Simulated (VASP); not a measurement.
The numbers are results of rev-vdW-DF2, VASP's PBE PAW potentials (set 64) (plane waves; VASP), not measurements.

Input for VASP

File POSCAR:
```
AlB2
1.0
  1.5162814487  -2.6262760413   0.0000000000
  1.5162814487   2.6262760413   0.0000000000
  0.0000000000   0.0000000000   3.3216647676
Al B
1 2
Cart
  1.5162814487   2.6262760413   0.0000000000
  1.5162814487   0.8754270980   1.6608323838
  1.5162814487  -0.8754270980   1.6608323838
```

**INCAR**
```
# general
SYSTEM   = AlB2
PREC     = Accurate
ENCUT    = 520   # plane-wave cut-off (eV)
LREAL    = .False.
LASPH    = .True.

# electronic loop
EDIFF    = 1E-7
NELM     = 100   # most electronic steps
ALGO     = Normal   # blocked Davidson

# smearing
ISMEAR   = 1
SIGMA    = 0.1   # width (eV)

# functional
GGA      = MK
LUSE_VDW = .True.
AGGAC    = 0.0
PARAM1   = 0.1234568
PARAM2   = 0.7114
ZAB_VDW  = -1.8867

# ions
IBRION   = 2   # conjugate gradients
NSW      = 30   # most ionic steps
ISIF     = 4
EDIFFG   = -0.01   # ionic stop

# output
LWAVE    = .False.
LCHARG   = .False.
```

KPOINTS:
```
Automatic
0
Gamma
12 12 9
```

POTCAR, in this order: Al B (PBE.64 set). Program: vasp_std.

Output

**OSZICAR**
```
       N       E                     dE             d eps       ncg     rms          rms(c)
DAV:   1     0.792820071627E+01    0.79282E+01   -0.37876E+03  1584   0.854E+02
DAV:   2    -0.163213551888E+02   -0.24250E+02   -0.22990E+02  2208   0.121E+02
DAV:   3    -0.166275757397E+02   -0.30622E+00   -0.30317E+00  1984   0.163E+01
DAV:   4    -0.166285804120E+02   -0.10047E-02   -0.10046E-02  2424   0.773E-01
DAV:   5    -0.166285818307E+02   -0.14187E-05   -0.14191E-05  2024   0.180E-02    0.532E+00
DAV:   6    -0.152977462268E+02    0.13308E+01   -0.30229E+00  1776   0.100E+01    0.248E+00
DAV:   7    -0.151151981909E+02    0.18255E+00   -0.10732E+00  2024   0.599E+00    0.866E-01
DAV:   8    -0.151170422372E+02   -0.18440E-02   -0.48563E-02  1696   0.182E+00    0.287E-01
DAV:   9    -0.151148689929E+02    0.21732E-02   -0.13575E-02  1840   0.687E-01    0.687E-02
DAV:  10    -0.151148817479E+02   -0.12755E-04   -0.19162E-04  2168   0.141E-01    0.388E-02
DAV:  11    -0.151148770361E+02    0.47119E-05   -0.37671E-05  1936   0.430E-02    0.322E-03
DAV:  12    -0.151148768805E+02    0.15554E-06   -0.10067E-06  2168   0.895E-03    0.127E-03
DAV:  13    -0.151148768584E+02    0.22119E-07   -0.18698E-07  1680   0.280E-03
   1 F= -.15114877E+02 E0= -.15114650E+02  d E =-.151149E+02
       N       E                     dE             d eps       ncg     rms          rms(c)
DAV:   1    -0.151157175559E+02   -0.84068E-03   -0.12910E-02  2224   0.100E+00    0.808E-02
DAV:   2    -0.151154557889E+02    0.26177E-03   -0.71262E-04  2016   0.182E-01    0.418E-02
DAV:   3    -0.151154180628E+02    0.37726E-04   -0.21619E-04  2016   0.894E-02    0.150E-02
DAV:   4    -0.151154176742E+02    0.38858E-06   -0.83842E-06  1856   0.238E-02    0.398E-03
DAV:   5    -0.151154177021E+02   -0.27958E-07   -0.80043E-07  1856   0.578E-03
   2 F= -.15115418E+02 E0= -.15115151E+02  d E =-.540844E-03
```

**OUTCAR**
```
------------------------ aborting loop because EDIFF is reached ----------------------------------------
  FORCE on cell =-STRESS in cart. coord.  units (eV):
  Direction    XX          YY          ZZ          XY          YZ          ZX
  --------------------------------------------------------------------------------------
  Total       -0.7777685     -0.7777683     -0.7461471     -0.0000000     -0.0000000      0.0000000
  in kB      -47.1036928    -47.1036766    -45.1886153     -0.0000000     -0.0000000      0.0000000
  external PRESSURE =     -46.4653282 kB  Pullay stress =       0.0000000 kB
  volume of cell :       26.45
      direct lattice vectors                 reciprocal lattice vectors
     1.513804762 -2.621986308 -0.000000000     0.330293584 -0.190695122  0.000000000
     1.513804762  2.621986308  0.000000000     0.330293584  0.190695122  0.000000000
    -0.000000000  0.000000000  3.332542577     0.000000000 -0.000000000  0.300071185
 POSITION                                       TOTAL-FORCE (eV/Angst)
 -----------------------------------------------------------------------------------
      3.02761      0.00000     -0.00000         0.000000      0.000000      0.000000
      1.51380      0.87400      1.66627         0.000000      0.000000     -0.000000
      1.51380     -0.87400      1.66627        -0.000000     -0.000000      0.000000
 -----------------------------------------------------------------------------------
    total drift:                                0.000000      0.000000      0.000000
  FREE ENERGIE OF THE ION-ELECTRON SYSTEM (eV)
  ---------------------------------------------------
  free  energy   TOTEN  =       -15.1154177021 eV

  energy  without entropy=      -15.1146190813  energy(sigma->0) =      -15.11515150

 reached required accuracy - stopping structural energy minimisation
```
(Selected blocks of OUTCAR.)

**CONTCAR**
```
AlB2
   1.00000000000000
     1.5138047619448911   -2.6219863084243267   -0.0000000000000000
     1.5138047619448911    2.6219863084243267    0.0000000000000000
    -0.0000000000000000    0.0000000000000000    3.3325425768668615
  Al              B
     1     2
Direct
     1.0000000000000000    1.0000000000000000    0.0000000000000000
     0.3333330000000032    0.6666669999999968    0.5000000000000000
     0.6666669999999968    0.3333330000000032    0.5000000000000000
```

The compound is AlB2 in the AlB2 type structure. This cell is one point of a volume scan, at 1.03 of the reference volume. Symmetry was kept, so distortions that lower it aren't found. The electron count is odd and the run is not spin-polarised, which forces a metal.
